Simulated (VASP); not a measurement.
Level of theory: TPSS meta-GGA, VASP's PBE PAW potentials (set 64) (plane waves; VASP 6.6.1).

VASP ran on this input.

File KPOINTS:
```
Automatic mesh
0
Gamma
4 4 4
0 0 0
```

**POSCAR**
```
CsPbCl3
1
    5.6100000000     0.0000000000     0.0000000000
    0.0000000000     5.6100000000     0.0000000000
    0.0000000000     0.0000000000     5.6100000000
Cs Pb Cl
1 1 3
Direct
  0.0000000000   0.0000000000   0.0000000000
  0.5000000000   0.5000000000   0.5000000000
  0.5000000000   0.0000000000   0.5000000000
  0.0000000000   0.5000000000   0.5000000000
  0.5000000000   0.5000000000   0.0000000000
```

INCAR:
```
SYSTEM = CsPbCl3
PREC = Accurate; ENCUT = 520; LREAL = F
LASPH = T
EDIFF = 1E-6; NELM = 100; ALGO = Normal
LMAXMIX = 4; LMIXTAU = T
ISMEAR = 0; SIGMA = 0.05
METAGGA = TPSS
IBRION = 2; NSW = 60; ISIF = 3
EDIFFG = -0.02
LWAVE = F; LCHARG = F
```

POTCAR, in this order: Cs_sv Pb_d Cl (PBE.64 set). Program: vasp_std.

The resulting files:

File OSZICAR:
```
       N       E                     dE             d eps       ncg     rms          rms(c)
DAV:   1     0.423589913953E+03    0.42359E+03   -0.19533E+04   520   0.157E+03
DAV:   2     0.187739503383E+02   -0.40482E+03   -0.39567E+03   678   0.447E+02
DAV:   3    -0.378707510578E+02   -0.56645E+02   -0.56248E+02   670   0.173E+02
DAV:   4    -0.400993752722E+02   -0.22286E+01   -0.22221E+01   692   0.417E+01
DAV:   5    -0.401788615623E+02   -0.79486E-01   -0.79461E-01   736   0.685E+00    0.636E+00
DAV:   6    -0.430853491565E+02   -0.29065E+01   -0.94655E+00   660   0.358E+01    0.401E+00
DAV:   7    -0.412565011089E+02    0.18288E+01   -0.10994E+00   656   0.141E+01    0.163E+00
DAV:   8    -0.414976770121E+02   -0.24118E+00   -0.11913E+00   578   0.801E+00    0.147E+00
DAV:   9    -0.414558461961E+02    0.41831E-01   -0.19095E-01   590   0.383E+00    0.126E+00
DAV:  10    -0.414828519169E+02   -0.27006E-01   -0.42635E-02   716   0.154E+00    0.411E-01
DAV:  11    -0.415651773346E+02   -0.82325E-01   -0.43407E-02   536   0.214E+00    0.104E-01
DAV:  12    -0.415714354396E+02   -0.62581E-02   -0.14912E-02   546   0.111E+00    0.137E-01
DAV:  13    -0.415758280806E+02   -0.43926E-02   -0.14094E-03   632   0.426E-01    0.331E-02
DAV:  14    -0.415760589020E+02   -0.23082E-03   -0.83566E-04   588   0.234E-01    0.496E-02
DAV:  15    -0.415768922971E+02   -0.83340E-03   -0.21167E-04   608   0.164E-01    0.109E-02
DAV:  16    -0.415769311571E+02   -0.38860E-04   -0.22502E-05   680   0.411E-02    0.882E-03
DAV:  17    -0.415769304677E+02    0.68939E-06   -0.95155E-06   498   0.232E-02
   1 F= -.41576930E+02 E0= -.41576930E+02  d E =-.415769E+02
       N       E                     dE             d eps       ncg     rms          rms(c)
DAV:   1    -0.426401126533E+02   -0.10632E+01   -0.29998E+01   686   0.628E+01    0.566E+00
DAV:   2    -0.417640369322E+02    0.87608E+00   -0.20259E+00   634   0.129E+01    0.197E+00
DAV:   3    -0.416147873112E+02    0.14925E+00   -0.10985E+00   534   0.241E+01    0.868E-01
DAV:   4    -0.416411007428E+02   -0.26313E-01   -0.24894E-01   548   0.489E+00    0.875E-01
DAV:   5    -0.416346080035E+02    0.64927E-02   -0.60044E-02   574   0.135E+00    0.349E-01
DAV:   6    -0.416417903041E+02   -0.71823E-02   -0.21743E-02   568   0.106E+00    0.189E-01
DAV:   7    -0.416415761295E+02    0.21417E-03   -0.14133E-03   706   0.306E-01    0.577E-02
DAV:   8    -0.416420452977E+02   -0.46917E-03   -0.77414E-04   538   0.172E-01    0.134E-02
DAV:   9    -0.416420870204E+02   -0.41723E-04   -0.92370E-05   626   0.757E-02    0.133E-02
DAV:  10    -0.416420760591E+02    0.10961E-04   -0.95867E-05   546   0.585E-02    0.115E-02
DAV:  11    -0.416420926130E+02   -0.16554E-04   -0.23705E-05   534   0.423E-02    0.439E-03
DAV:  12    -0.416421013102E+02   -0.86971E-05   -0.22750E-06   496   0.209E-02    0.456E-03
DAV:  13    -0.416421017376E+02   -0.42742E-06   -0.41455E-06   454   0.120E-02
   2 F= -.41642102E+02 E0= -.41642102E+02  d E =-.651713E-01
       N       E                     dE             d eps       ncg     rms          rms(c)
DAV:   1    -0.417031021545E+02   -0.61001E-01   -0.16920E+00   680   0.140E+01    0.137E+00
DAV:   2    -0.416513673790E+02    0.51735E-01   -0.11848E-01   660   0.315E+00    0.472E-01
DAV:   3    -0.416443681038E+02    0.69993E-02   -0.27227E-02   646   0.180E+00    0.247E-01
DAV:   4    -0.416445198396E+02   -0.15174E-03   -0.19855E-03   698   0.322E-01    0.162E-01
DAV:   5    -0.416435475545E+02    0.97229E-03   -0.28688E-03   568   0.315E-01    0.659E-02
DAV:   6    -0.416444560323E+02   -0.90848E-03   -0.74167E-04   528   0.171E-01    0.298E-02
DAV:   7    -0.416445354509E+02   -0.79419E-04   -0.25709E-04   564   0.727E-02    0.218E-02
DAV:   8    -0.416445394256E+02   -0.39747E-05   -0.13091E-05   606   0.343E-02    0.653E-03
DAV:   9    -0.416445285454E+02    0.10880E-04   -0.11575E-05   628   0.372E-02    0.277E-03
DAV:  10    -0.416445423821E+02   -0.13837E-04   -0.30368E-06   446   0.233E-02    0.322E-03
DAV:  11    -0.416445420340E+02    0.34811E-06   -0.17318E-06   324   0.979E-03
   3 F= -.41644542E+02 E0= -.41644542E+02  d E =-.676116E-01
```

OUTCAR:
```
------------------------ aborting loop because EDIFF is reached ----------------------------------------
  FORCE on cell =-STRESS in cart. coord.  units (eV):
  Direction    XX          YY          ZZ          XY          YZ          ZX
  --------------------------------------------------------------------------------------
  Total        0.0046814      0.0046814      0.0046814      0.0000000      0.0000000     -0.0000000
  in kB        0.0396098      0.0396098      0.0396098      0.0000000      0.0000000     -0.0000000
  external PRESSURE =       0.0396098 kB  Pullay stress =       0.0000000 kB
  volume of cell :      189.36
      direct lattice vectors                 reciprocal lattice vectors
     5.742394938 -0.000000000  0.000000000     0.174143369 -0.000000000  0.000000000
     0.000000000  5.742394938  0.000000000     0.000000000  0.174143369 -0.000000000
    -0.000000000  0.000000000  5.742394938    -0.000000000 -0.000000000  0.174143369
 POSITION                                       TOTAL-FORCE (eV/Angst)
 -----------------------------------------------------------------------------------
      0.00000      0.00000      0.00000        -0.000000      0.000000      0.000000
      2.87120      2.87120      2.87120        -0.000000      0.000000      0.000000
      2.87120      0.00000      2.87120         0.000000     -0.000000      0.000000
     -0.00000      2.87120      2.87120         0.000000     -0.000000      0.000000
      2.87120      2.87120      0.00000         0.000000     -0.000000      0.000000
 -----------------------------------------------------------------------------------
    total drift:                                0.000000     -0.000000     -0.000000
  FREE ENERGIE OF THE ION-ELECTRON SYSTEM (eV)
  ---------------------------------------------------
  free  energy   TOTEN  =       -41.6445420340 eV

  energy  without entropy=      -41.6445420340  energy(sigma->0) =      -41.64454203

 reached required accuracy - stopping structural energy minimisation
```
(Selected blocks of OUTCAR.)

**CONTCAR**
```
CsPbCl3
   1.00000000000000
     5.7423949376910368   -0.0000000000000000    0.0000000000000000
     0.0000000000000000    5.7423949376910368    0.0000000000000000
    -0.0000000000000000    0.0000000000000000    5.7423949376910368
  Cs              Pb              Cl
     1     1     3
Direct
     0.0000000000000000    0.0000000000000000    0.0000000000000000
     0.5000000000000000    0.5000000000000000    0.5000000000000000
     0.5000000000000000    0.0000000000000000    0.5000000000000000
     0.0000000000000000    0.5000000000000000    0.5000000000000000
     0.5000000000000000    0.5000000000000000    0.0000000000000000
```

Energy and stress use the plane-wave basis of the starting cell.

The compound is CsPbCl3 in the cubic perovskite structure, the ideal cubic form; the compound distorts at low or room temperature. This run relaxes it. Symmetry was kept, so distortions that lower it aren't found. The start is a generated ideal cell with a = 5.61 Å, and this is the first relaxation pass.
